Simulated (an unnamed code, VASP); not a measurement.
# As4Se3 (amorphous As4Se3): VASP beside the unnamed code, part 2 of 2

Aim: how closely do two programs agree when they are given the same cell, functional and k mesh? Of the first pair: The structure shown is the start of the unnamed-code relaxation below; VASP solves that cell, so the two are compared at the walk's first step.

VASP 6.6.1 and the unnamed code.

So far. Step 3 (VASP: single point, LDA, start cell, pair 1): The run ends at a pressure of -2.12 GPa, with forces up to 1.7 eV/Å.

## 5. The unnamed code: relaxation, LDA

This run makes the geometry at which the two programs are then compared. The cell compared in this pair holds 2732.07 Å³, against 3005.55 Å³ for the pair before.

The structure compared here is the end of the unnamed-code relaxation.

This is the run of step 2 again, met here at its other cell.

## 6. VASP: single point, LDA, relaxed cell, pair 2

The same cell, functional (in two slightly different forms), mesh and smearing now go to VASP, with its own data sets.

INCAR

```
SYSTEM = As4Se3
PREC = Accurate
ENCUT = 500
EDIFF = 1E-06
NELM = 120
ISMEAR = -1
SIGMA = 0.025
LREAL = Auto
ALGO = Normal
GGA = PW92
NBANDS = 360
LORBIT = 11
LWAVE = .FALSE.
LCHARG = .FALSE.
ISIF = 2
LASPH = .TRUE.
GGA_COMPAT = .FALSE.
EFERMI = MIDGAP
NCORE = 2
```

POSCAR

```
As4Se3
1.0
   13.4410850000     -0.0570270000     -0.6814950000
   -0.0570270000     13.9101360000      0.4472990000
   -0.6814950000      0.4472990000     14.6615540000
As Se
60 45
Direct
    0.4560300000      0.0533400000      0.3256200000
    0.0015300000      0.1736600000      0.4699100000
    0.2354500000      0.6602900000      0.8546800000
    0.6892400000      0.1485500000      0.6747100000
    0.8165200000      0.0342800000      0.1490500000
    0.5597000000      0.4053700000      0.2929900000
    0.7509800000      0.8750300000      0.7640700000
    0.6373500000      0.4760700000      0.8130600000
    0.4009200000      0.7733400000      0.7483100000
    0.0038600000      0.7021900000      0.1638000000
    0.1543100000      0.8799100000      0.8765200000
    0.0109600000      0.6940700000      0.7278000000
    0.4553200000      0.3425000000      0.7639600000
    0.7430700000      0.5101200000      0.5884500000
    0.4129400000      0.0532900000      0.7085100000
    0.5046300000      0.8181500000      0.6156900000
    0.7076800000      0.2119500000      0.3951400000
    0.9151100000      0.0484400000      0.5648100000
    0.1479200000      0.4635100000      0.0742300000
    0.2347900000      0.0412400000      0.8809700000
    0.2440400000      0.1327600000      0.7311400000
    0.2781700000      0.0509200000      0.3572600000
    0.2884000000      0.7240200000      0.1480500000
    0.8673200000      0.3250300000      0.1182800000
    0.4083600000      0.6331700000      0.2564600000
    0.0289600000      0.5407200000      0.9564000000
    0.9666200000      0.8558500000      0.0711300000
    0.9620900000      0.7395500000      0.8815100000
    0.9030100000      0.5660900000      0.0621600000
    0.5441600000      0.0473900000      0.0175800000
[... 69 atom lines left out ...]
    0.1341900000      0.4729000000      0.3829500000
    0.7921600000      0.8755700000      0.0992700000
    0.3123400000      0.1447800000      0.4909000000
    0.6930500000      0.3752700000      0.0808200000
    0.9823100000      0.9154000000      0.8496800000
    0.4655700000      0.2760800000      0.2232100000
```

KPOINTS

```
Automatic mesh
0
Gamma
1 1 1
0 0 0
```

PAW data sets: As and Se (LDA family, release 64).

Started as:

```sh
> mpirun -np 8 vasp_gam
```

Log:

```text
[banner, memory and clock lines left out]
running    8 mpi-ranks, on    1 nodes
[...]
[... a notice as in an earlier step ...]

 LDA part: xc-table for (Slater(with rela. corr.)+PW92), standard interpolation
 POSCAR, INCAR and KPOINTS ok, starting setup
[...]
entering main loop
       N       E                     dE             d eps       ncg     rms          rms(c)
DAV:   1     0.441388546661E+04    0.44139E+04   -0.25051E+05   720   0.137E+03
DAV:   2     0.977448242826E+02   -0.43161E+04   -0.41285E+04   920   0.243E+02
DAV:   3    -0.479034721776E+03   -0.57678E+03   -0.56324E+03   840   0.899E+01
DAV:   4    -0.505927375371E+03   -0.26893E+02   -0.26510E+02   944   0.195E+01
[...]
DAV:  14    -0.501330297405E+03   -0.21343E-04   -0.67901E-05   840   0.119E-02    0.263E-02
DAV:  15    -0.501330297383E+03    0.21824E-07   -0.14907E-05   856   0.504E-03    0.162E-02
DAV:  16    -0.501330297035E+03    0.34830E-06   -0.67571E-06   848   0.339E-03
   1 F= -.50133030E+03 E0= -.50133029E+03  d E =-.989824E-05
```

Parts of OUTCAR (step 6):

```text
  FREE ENERGIE OF THE ION-ELECTRON SYSTEM (eV)
  ---------------------------------------------------
  free  energy   TOTEN  =      -501.3302970346 eV

  energy  without entropy=     -501.3302871364  energy(sigma->0) =     -501.33029209
```

The run ends at a pressure of 0.27 GPa, with forces up to 0.11 eV/Å.

## 7. Comparison

What differs besides the data sets and the points named for the pairs above, as far as they apply: the data sets hold 1620 valence electrons in the unnamed code (on its default PAW (the set named soft_2) files) and 570 in VASP; the cutoff is 420 eV in the unnamed code and 500 eV in VASP (PREC = Accurate, projectors in real space). Total energies have different zeros and are not compared.

The two programs side by side:

| quantity | unnamed code | VASP | difference |
| --- | --- | --- | --- |
| pressure (GPa) | -0.01 | 0.27 | -0.28 |
| gap on the k mesh (eV) | 0.595 | 0.593 | +0.002 |

Forces on 8 of the 105 atoms, those with the largest forces and the largest differences (eV/Å; atoms numbered as in POSCAR):

| atom | unnamed code x, y, z | VASP x, y, z |
| --- | --- | --- |
| As6 | -0.003, 0.028, -0.013 | -0.012, 0.114, -0.004 |
| As13 | -0.007, 0.001, 0.004 | -0.006, 0.089, 0.017 |
| As23 | -0.012, 0.002, -0.003 | -0.005, -0.014, -0.099 |
| As27 | 0.009, -0.012, -0.027 | 0.026, -0.018, -0.088 |
| As31 | 0.016, -0.015, 0.014 | 0.086, -0.068, 0.013 |
| As32 | -0.014, 0.008, 0.009 | 0.035, -0.056, -0.027 |
| As47 | -0.003, -0.008, -0.010 | 0.033, -0.011, -0.088 |
| Se105 | -0.015, -0.005, -0.001 | -0.090, -0.039, -0.015 |

The forces differ by 36 meV/Å r.m.s., where the r.m.s. force is 0.011 eV/Å in the unnamed code and 0.037 eV/Å in VASP: the atoms lie near their places of rest in the unnamed code, so a percentage would say little (all taken over all components). A gap on the mesh is an upper bound, since the band edges may lie between its points.

## 8. What came out

```yaml
r_m_s_force_difference_single_point_lda_start_cell_pair_1: 6.6 % of the r.m.s. force
r_m_s_force_difference_single_point_lda_relaxed_cell_pair_2: 36 meV/Å
```

What this shows: The r.m.s. force difference is 36 meV/Å (single point, LDA, relaxed cell, pair 2), beyond the 12 meV/Å picked in this series as the mark of a large difference. The data sets hold unlike numbers of valence electrons (1620 in the unnamed code and 570 in VASP), so part of the differences may come from the potentials. What causes the difference of the single point, LDA, start cell, pair 1 pair stays open here. What causes the difference of the single point, LDA, relaxed cell, pair 2 pair stays open here. Such differences can come from data sets, numerical settings and the points named under the comparisons, not from the functional's error against experiment.

[Lines on the potential files, build, host, timing and source positions are cut from VASP's logs without a mark.]

[Logs are printed without paths, hosts, clocks, repeated set-up lines and the standing remarks that a program may print on its own settings, such as how far it seeks lower states.]

[Hosts, paths, dates, database ids (printed as entryN), source tags and the programs' standing remarks are cut or masked in the printed files.]

[VASP runs that did not converge can be left out without a line of their own.]
